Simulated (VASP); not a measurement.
Calculation: revPBE GGA, VASP's PBE PAW potentials (set 64) (plane waves; VASP 6.6.1).

VASP ran on this input.

INCAR:
```
# general
SYSTEM =NbC
PREC   =Accurate
ENCUT  =520   # plane-wave cut-off (eV)
LREAL  =.FALSE.   # projection in real space or not
LASPH  =.TRUE.   # aspherical one-centre terms
ICHARG =11   # fixed density

# electronic loop
EDIFF  =1E-7   # SCF stop (eV)
NELM   =100
ALGO   =Normal   # blocked Davidson
LMAXMIX=4   # l cut-off of mixed one-centre charges

# smearing
ISMEAR =0   # Gaussian
SIGMA  =0.05

# functional
GGA    =RE

# output
LWAVE  =.FALSE.
LCHARG =.FALSE.
LORBIT =11   # lm-projected
```

### POSCAR
```
NbC
1
    0.0000000000     2.2481895144     2.2481895144
    2.2481895144    -0.0000000000     2.2481895144
    2.2481895144     2.2481895144    -0.0000000000
Nb C
1 1
Direct
  0.0000000000   0.0000000000   0.0000000000
  0.5000000000   0.5000000000   0.5000000000
```

**KPOINTS**
```
k-points along high-symmetry lines
15
Line-mode
Reciprocal
  0.000000   0.000000   0.000000 ! GAMMA
  0.500000   0.000000   0.500000 ! X

  0.500000   0.000000   0.500000 ! X
  0.625000   0.250000   0.625000 ! U

  0.375000   0.375000   0.750000 ! K
  0.000000   0.000000   0.000000 ! GAMMA

  0.000000   0.000000   0.000000 ! GAMMA
  0.500000   0.500000   0.500000 ! L

  0.500000   0.500000   0.500000 ! L
  0.500000   0.250000   0.750000 ! W

  0.500000   0.250000   0.750000 ! W
  0.500000   0.000000   0.500000 ! X
```

POTCAR, in this order: Nb_sv C (PBE.64 set). Program: vasp_std. Read from the step before: CHGCAR.

Output

### OSZICAR
```
       N       E                     dE             d eps       ncg     rms          rms(c)
DAV:   1     0.157513861034E+03    0.15751E+03   -0.94392E+03  2160   0.142E+03
DAV:   2    -0.816932932671E+01   -0.16568E+03   -0.15892E+03  2432   0.498E+02
DAV:   3    -0.163580914466E+02   -0.81888E+01   -0.76917E+01  3184   0.901E+01
DAV:   4    -0.169070727875E+02   -0.54898E+00   -0.54054E+00  3272   0.218E+01
DAV:   5    -0.169385851842E+02   -0.31512E-01   -0.30213E-01  3296   0.386E+00
DAV:   6    -0.169396364207E+02   -0.10512E-02   -0.10483E-02  3268   0.589E-01
DAV:   7    -0.169396932502E+02   -0.56829E-04   -0.56824E-04  3052   0.675E-02
DAV:   8    -0.169396961944E+02   -0.29442E-05   -0.29435E-05  2852   0.119E-02
DAV:   9    -0.169396963060E+02   -0.11165E-06   -0.11326E-06  2084   0.232E-03
DAV:  10    -0.169396963182E+02   -0.12178E-07   -0.10785E-07  1856   0.909E-04
   1 F= -.16939696E+02 E0= -.16939042E+02  d E =-.130902E-02
```

### OUTCAR
```
 val. band max:       11.7994414219   @ k =   0.5000   0.1071   0.6071

 cond. band min:      11.8293614105   @ k =   0.0357   0.0357   0.0357



 k-point     1 :       0.0000    0.0000    0.0000
  band No.  band energies     occupation
      1     -43.4305      2.00000
      2     -19.1490      2.00000
      3     -19.1490      2.00000
      4     -19.1490      2.00000
      5      -1.0142      2.00000
      6      11.1069      2.00000
      7      11.1069      2.00000
      8      11.1069      2.00000
      9      12.1738      0.00000
     10      12.1738      0.00000
     11      12.1739      0.00000
     12      12.7131      0.00000

 k-point     2 :       0.0357    0.0000    0.0357
  band No.  band energies     occupation
      1     -43.4289      2.00000
      2     -19.1588      2.00000
      3     -19.1524      2.00000
      4     -19.1524      2.00000
      5      -0.9721      2.00000
      6      10.9965      2.00000
      7      10.9965      2.00000
      8      11.0555      2.00000
      9      11.3802      2.00000
     10      12.3414      0.00000
     11      12.3414      0.00000
     12      12.7304      0.00000

 k-point     3 :       0.0714    0.0000    0.0714
  band No.  band energies     occupation
      1     -43.4241      2.00000
      2     -19.1875      2.00000
      3     -19.1624      2.00000
      4     -19.1624      2.00000
      5      -0.8491      2.00000
      6      10.4049      2.00000
      7      10.7824      2.00000
      8      10.7824      2.00000
      9      10.9083      2.00000
     10      12.7239      0.00000
     11      12.7239      0.00000
     12      12.7803      0.00000

 k-point     4 :       0.1071    0.0000    0.1071
  band No.  band energies     occupation
      1     -43.4164      2.00000
      2     -19.2331      2.00000
      3     -19.1786      2.00000
      4     -19.1786      2.00000
      5      -0.6548      2.00000
      6       9.4873      2.00000
      7      10.5784      2.00000
...
```

The density is held fixed in this step, so its total energy and stress have no physical meaning.

The compound is NbC in the rock salt structure. It was relaxed first. The electron count is odd and the run is not spin-polarised, which forces a metal.
